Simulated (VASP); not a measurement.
# Sr3Ti2O7 in VASP: a series of runs

Runs on Sr3Ti2O7. Level: PBEsol. Tasks: work function.

Program: VASP 6.6.1. These are calculated values, not measurements. Logs are shortened: lines on timing, memory, paths and dates and some standing lists are left out, and cuts for length are marked.

### Step 1. Starting point

The cell holds a slab with vacuum, 12 atoms: a = 3.895 Å, b = 3.895 Å, c = 28.950 Å, α = 90.00°, β = 90.00°, γ = 90.00°.

The cell was built by a generator and needn't be a form met in nature.

### Step 2. Work function, PBEsol

File INCAR:

```
PREC = Accurate ; ENCUT = 520
EDIFF = 1E-7 ; ISMEAR = 0
SIGMA = 0.05 ; LREAL = False
LASPH = True ; NELM = 80
ALGO = Normal ; ISIF = 2
LWAVE = False ; LCHARG = True
LDIPOL = True ; IDIPOL = 3
DIPOL = 0.5 0.5 0.500 ; GGA = PS
LVHAR = True ; LVACPOTAV = True
KPAR = 4
```

File KPOINTS:

```
regular mesh
0
Gamma
  9 9 1
```

File POSCAR:

```
Sr3Ti2O7                                
1.0
    3.8947800000      0.0000000000      0.0000000000
    0.0000000000      3.8947800000      0.0000000000
    0.0000000000      0.0000000000     28.9498739800
  Sr              O               Ti            
     3     7     2
Direct
     0.0000000000000000    0.0000000000000000    0.3720897640577180
     1.0000000000000000    0.0000000000000000    0.5000000000000000
     1.0000000000000000    0.0000000000000000    0.6279102359422819
     0.5000000000000000    0.5000000000000000    0.3647897319685967
     0.0000000000000000    0.5000000000000000    0.4322369700631410
     0.5000000000000000    0.0000000000000000    0.4322369700631410
     0.5000000000000000    0.5000000000000000    0.5000000000000000
     1.0000000000000000    0.5000000000000000    0.5677630299368590
     0.5000000000000000    0.0000000000000000    0.5677630299368590
     0.5000000000000000    0.5000000000000000    0.6352102680314033
     0.5000000000000000    0.5000000000000000    0.4309529883365729
     0.5000000000000000    0.5000000000000000    0.5690470116634272
```

Potentials or basis: VASP PAW PBE potentials, release 64 (Sr_sv, O, Ti_sv).

Command:

```sh
> cat potpaw_PBE.64/Sr_sv/POTCAR potpaw_PBE.64/O/POTCAR potpaw_PBE.64/Ti_sv/POTCAR > POTCAR
> mpirun -np 4 vasp_std > vasp.out
```

OUTCAR:

```text
PREC = Accurate
   ENCUT = 520
   EDIFF = 1E-7
   ISMEAR = 0
   LREAL = False
   LASPH = True
   NELM = 80
   ISIF = 2
   GGA = PS

 ion  position               nearest neighbor table
   1  0.000  0.000  0.372-   5 2.61   6 2.61   5 2.61   6 2.61   4 2.76   4 2.76   4 2.76   4 2.76
                            11 3.24  11 3.24  11 3.24  11 3.24   2 3.70
   2  0.000  0.000  0.500-   7 2.75   7 2.75   7 2.75   7 2.75   9 2.76   5 2.76   6 2.76   8 2.76
                             6 2.76   5 2.76   9 2.76   8 2.76  12 3.40  11 3.40  11 3.40  11 3.40
   3  0.000  0.000  0.628-   8 2.61   9 2.61   8 2.61   9 2.61  10 2.76  10 2.76  10 2.76  10 2.76
                            12 3.24  12 3.24  12 3.24  12 3.24   2 3.70
   4  0.500  0.500  0.365-  11 1.92   1 2.76   1 2.76   1 2.76   1 2.76
   5  0.000  0.500  0.432-  11 1.95  11 1.95   1 2.61   1 2.61   2 2.76   2 2.76
   6  0.500  0.000  0.432-  11 1.95  11 1.95   1 2.61   1 2.61   2 2.76   2 2.76
   7  0.500  0.500  0.500-  11 2.00  12 2.00   2 2.75   2 2.75   2 2.75   2 2.75
   8  0.000  0.500  0.568-  12 1.95  12 1.95   3 2.61   3 2.61   2 2.76   2 2.76
   9  0.500  0.000  0.568-  12 1.95  12 1.95   3 2.61   3 2.61   2 2.76   2 2.76
  10  0.500  0.500  0.635-  12 1.92   3 2.76   3 2.76   3 2.76   3 2.76
  11  0.500  0.500  0.431-   4 1.92   5 1.95   6 1.95   6 1.95   5 1.95   7 2.00   1 3.24   1 3.24
                             1 3.24   1 3.24   2 3.40   2 3.40   2 3.40   2 3.40
  12  0.500  0.500  0.569-  10 1.92   9 1.95   8 1.95   9 1.95   8 1.95   7 2.00   3 3.24   3 3.24
                             3 3.24   3 3.24   2 3.40   2 3.40   2 3.40   2 3.40

  LATTYP: Found a simple tetragonal cell.
 ALAT       =     3.8947800000
 C/A-ratio  =     7.4329933860

  Lattice vectors:

 A1 = (   3.8947800000,   0.0000000000,   0.0000000000)
 A2 = (   0.0000000000,   3.8947800000,   0.0000000000)
 A3 = (   0.0000000000,   0.0000000000,  28.9498739800)

Analysis of symmetry for initial positions (statically):
=====================================================================
 Subroutine PRICEL returns:
 Original cell was already a primitive cell.

 Routine SETGRP: Setting up the symmetry group for a
 simple tetragonal supercell.

 Subroutine GETGRP returns: Found 16 space group operations
 (whereof 16 operations were pure point group operations)
 out of a pool of 16 trial point group operations.

The static configuration has the point symmetry D_4h.

Analysis of symmetry for dynamics (positions and initial velocities):
=====================================================================
 Subroutine PRICEL returns:
 Original cell was already a primitive cell.

 Routine SETGRP: Setting up the symmetry group for a
 simple tetragonal supercell.

 Subroutine GETGRP returns: Found 16 space group operations
 (whereof 16 operations were pure point group operations)
 out of a pool of 16 trial point group operations.

The dynamic configuration has the point symmetry D_4h.

 Subroutine INISYM returns: Found 16 space group operations
 (whereof 16 operations are pure point group operations),
 and found     1 'primitive' translations

----------------------------------------------------------------------------------------

                                     Primitive cell

  volume of cell :     439.1496

  direct lattice vectors                    reciprocal lattice vectors
     3.894780000  0.000000000  0.000000000     0.256753912  0.000000000  0.000000000
     0.000000000  3.894780000  0.000000000     0.000000000  0.256753912  0.000000000
     0.000000000  0.000000000 28.949873980     0.000000000  0.000000000  0.034542465

  length of vectors
     3.894780000  3.894780000 28.949873980     0.256753912  0.256753912  0.034542465

  position of ions in fractional coordinates (direct lattice)
     0.000000000  0.000000000  0.372089764
     0.000000000  0.000000000  0.500000000
     0.000000000  0.000000000  0.627910236
     0.500000000  0.500000000  0.364789732
     0.000000000  0.500000000  0.432236970
     0.500000000  0.000000000  0.432236970
     0.500000000  0.500000000  0.500000000
     0.000000000  0.500000000  0.567763030
     0.500000000  0.000000000  0.567763030
     0.500000000  0.500000000  0.635210268
     0.500000000  0.500000000  0.430952988
     0.500000000  0.500000000  0.569047012

  ion indices of the primitive-cell ions
   primitive index   ion index
                 1           1
                 2           2
                 3           3
                 4           4
                 5           5
                 6           6
                 7           7
                 8           8
[... 37 lines left out ...]
  0.444444  0.000000  0.000000      4.000000
  0.111111  0.111111  0.000000      4.000000
  0.222222  0.111111  0.000000      8.000000
  0.333333  0.111111  0.000000      8.000000
  0.444444  0.111111  0.000000      8.000000
  0.222222  0.222222  0.000000      4.000000
  0.333333  0.222222  0.000000      8.000000
  0.444444  0.222222  0.000000      8.000000
  0.333333  0.333333  0.000000      4.000000
  0.444444  0.333333  0.000000      8.000000
  0.444444  0.444444  0.000000      4.000000
   k-points           NKPTS =     15   k-points in BZ     NKDIM =     15   number of bands    NBANDS=     57
   number of dos      NEDOS =    301   number of ions     NIONS =     12
   total plane-waves  NPLWV = 194400
   dimension x,y,z NGX =    30 NGY =   30 NGZ =  216
   dimension x,y,z NGXF=    60 NGYF=   60 NGZF=  432
   ions per type =               3   7   2
   NGX,Y,Z   is equivalent  to a cutoff of  12.81, 12.81, 12.40 a.u.
   NGXF,Y,Z  is equivalent  to a cutoff of  25.61, 25.61, 24.81 a.u.
 SYSTEM =  unknown system
   PREC   = accura    normal or accurate (medium, high low for compatibility)
   ISTART =      0    job   : 0-new  1-cont  2-samecut
   ICHARG =      2    charge: 1-file 2-atom 10-const
   ISPIN  =      1    spin polarized calculation?
   LNONCOLLINEAR =      F non collinear calculations
   LSORBIT =      F    spin-orbit coupling
   LASPH  =      T    aspherical Exc in radial PAW
   ENCUT  =  520.0 eV  38.22 Ry    6.18 a.u.   7.24  7.24 53.83*2*pi/ulx,y,z
   NELM   =     80;   NELMIN=  2; NELMDL= -5     # of ELM steps
   EDIFF  = 0.1E-06   stopping-criterion for ELM
   LREAL  =      F    real-space projection
   EDIFFG = 0.1E-05   stopping-criterion for IOM
   NSW    =      0    number of steps for IOM
   IBRION =     -1    ionic relax: 0-MD 1-quasi-New 2-CG
   NFREE  =      0    steps in history (QN), initial steepest desc. (CG)
   ISIF   =      2    stress and relaxation
   ISYM   =      2    0-nonsym 1-usesym 2-fastsym
   POTIM  = 0.5000    time-step for ionic-motion
   TEBEG  =    0.0;   TEEND  =   0.0 temperature during run
   PSTRESS=    0.0 pullay stress
   NELECT =      96.0000    total number of electrons
   NUPDOWN=      -1.0000    fix difference up-down
   EMIN   =  10.00;   EMAX   =-10.00  energy-range for DOS
   EFERMI =   0.00;   METHOD = LEGACY
   ISMEAR =     0;   SIGMA  =   0.05  broadening in eV -4-tet -1-fermi 0-gaus
   EFERMI_NEDOS =   21; number of points for ismear=-14 and -15
   IALGO  =     38    algorithm
   IMIX   =      4    mixing-type and parameters
     AMIX     =   0.40;   BMIX     =  1.00
     AMIX_MAG =   1.60;   BMIX_MAG =  1.00
  volume/ion in A,a.u.               =      36.60       246.96
  Fermi-wavevector in a.u.,A,eV,Ry     =   0.986191  1.863631 13.232656  0.972573
  Thomas-Fermi vector in A             =   2.117554
   LORBIT       =      0    0 simple, 1 ext, 2 COOP (PROOUT), +10 PAW based schemes
   GGA     = PS    functional components
   LHFCALC =     F    Hartree Fock is set to
   AEXX    =    0.0000 exact exchange contribution
   IVDW    =     0    specifies the selected vdW correction
   LEPSILON=     F    determine dielectric tensor
   LRPA    =     F    only Hartree local field effects (RPA)
 non-spin polarized calculation
 Gauss-broadening in eV      SIGMA  =   0.05
  energy-cutoff  :      520.00
  volume of cell :      439.15
 maximum number of plane-waves:     11860
 NGX is ok and might be reduce to    30
   NGX = 15   NGY = 15   NGZ =107

 dipolmoment           0.000000      0.000000      0.000000 electrons x Angstroem

 number of electron      96.0000027 magnetization

 dipolmoment           0.000000      0.000000     -0.000000 electrons x Angstroem

 Free energy of the ion-electron system (eV)
  ---------------------------------------------------
  ext. energy  EPLUGINS =         0.00000000
  ---------------------------------------------------
  free energy    TOTEN  =       -95.61643079 eV

  energy without entropy =      -95.61643079  energy(sigma->0) =      -95.61643079

 E-fermi :  -1.0752     XC(G=0):  -4.3291

 val. band max:       -1.4027769499   @ k =   0.4444   0.0000   0.0000
 cond. band min:       0.5241554053   @ k =   0.0000   0.0000   0.0000
 fundamental gap:      1.9269323552
 Fermi energy:        -1.0752041538

 k-point     1 :       0.0000    0.0000    0.0000
  band No.  band energies     occupation
      1     -57.2946      2.00000
      2     -57.2940      2.00000
      3     -34.5432      2.00000
      4     -34.5430      2.00000
      5     -33.9123      2.00000
      6     -33.7166      2.00000
[... 889 lines left out ...]
     56       4.5486      0.00000
     57       4.6614      0.00000

------------------------ aborting loop because EDIFF is reached ----------------------------------------

  FORCE on cell =-STRESS in cart. coord.  units (eV):
  Direction    XX          YY          ZZ          XY          YZ          ZX
  --------------------------------------------------------------------------------------
  -------------------------------------------------------------------------------------
  Total       -2.7988504     -2.7988504     -0.2519289      0.0000000     -0.0000000      0.0000000
  in kB      -10.2112224    -10.2112224     -0.9191281      0.0000000     -0.0000000      0.0000000
  external PRESSURE =      -7.1138576 kB  Pullay stress =       0.0000000 kB

 VOLUME and BASIS-vectors are now :
 -----------------------------------------------------------------------------
  energy-cutoff  :      520.00
  volume of cell :      439.15
      direct lattice vectors                 reciprocal lattice vectors
     3.894780000  0.000000000  0.000000000     0.256753912  0.000000000  0.000000000
     0.000000000  3.894780000  0.000000000     0.000000000  0.256753912  0.000000000
     0.000000000  0.000000000 28.949873980     0.000000000  0.000000000  0.034542465

 POSITION                                       TOTAL-FORCE (eV/Angst)
 -----------------------------------------------------------------------------------
      0.00000      0.00000     10.77195        -0.000000      0.000000      0.005541
      0.00000      0.00000     14.47494        -0.000000      0.000000      0.000000
      0.00000      0.00000     18.17792        -0.000000      0.000000     -0.005541
      1.94739      1.94739     10.56062        -0.000000      0.000000      0.014551
      0.00000      1.94739     12.51321        -0.000000     -0.000000     -0.001039
      1.94739      0.00000     12.51321        -0.000000      0.000000     -0.001039
      1.94739      1.94739     14.47494        -0.000000      0.000000      0.000000
      0.00000      1.94739     16.43667        -0.000000      0.000000      0.001039
      1.94739      0.00000     16.43667        -0.000000      0.000000      0.001039
      1.94739      1.94739     18.38926         0.000000      0.000000     -0.014551
      1.94739      1.94739     12.47603         0.000000     -0.000000     -0.018496
      1.94739      1.94739     16.47384         0.000000     -0.000000      0.018496
 -----------------------------------------------------------------------------------
    total drift:                                0.000000      0.000000      0.000000

  FREE ENERGIE OF THE ION-ELECTRON SYSTEM (eV)
  ---------------------------------------------------
  free  energy   TOTEN  =       -95.6164307906 eV

  energy  without entropy=      -95.6164307906  energy(sigma->0) =      -95.61643079

 vacuum level on the upper side and lower side of the slab         2.639         2.639
```

Run time: 3.4 min. Hardware: 4 MPI ranks of Intel Xeon Platinum 8488C (Sapphire Rapids), shared host; peak memory 0.66 GiB.

Results:

- Free energy: -95.6164 eV
- Largest force: 0.018 eV/Å
- Band gap on the k mesh: 1.93 eV, indirect (least direct gap 2.13 eV)
- Ionisation potential of the upper face: 4.04 eV

Forces in eV/Å, atoms in the order of the input:
```
Sr   0.000  0.000  0.006
Sr   0.000  0.000  0.000
Sr   0.000  0.000 -0.006
O    0.000  0.000  0.015
O    0.000  0.000 -0.001
O    0.000  0.000 -0.001
O    0.000  0.000  0.000
O    0.000  0.000  0.001
O    0.000  0.000  0.001
O    0.000  0.000 -0.015
Ti   0.000  0.000 -0.018
Ti   0.000  0.000  0.018
```

Caveat: the PAW data sets were made with another functional, which shifts forces and pressure a little. As with any semilocal functional, this PBEsol gap is likely too small.

(Continued in part 2 of 2.)
